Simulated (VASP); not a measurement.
For cubic CaS (space group Fm-3m), PBE GGA, VASP's PBE PAW potentials (set 64) (VASP) gives ε∞ = 4.93, a static ε₀ = 13.35 and a transverse optical mode at 195 cm⁻¹.

### Question
Estimate the longitudinal optical frequency at Γ.

### Answer
By the Lyddane-Sachs-Teller relation, ω_LO = ω_TO √(ε₀/ε∞) = 195 × √(13.35/4.93) = 321 cm⁻¹.

The structure comes from a computed database's CaS entry; how it stands against other phases isn't given here. The cell was not relaxed at this level but held stretched (primitive edge 4.098 Å, calculated pressure about −2.4 GPa), which lowers the transverse mode and raises ε₀ compared with the relaxed crystal. The run is one of a series of settings (EDIFF = 1E-8, IBRION = 8, LEPSILON = .TRUE., NSW = 1 against the base run), some of them coarse on purpose.
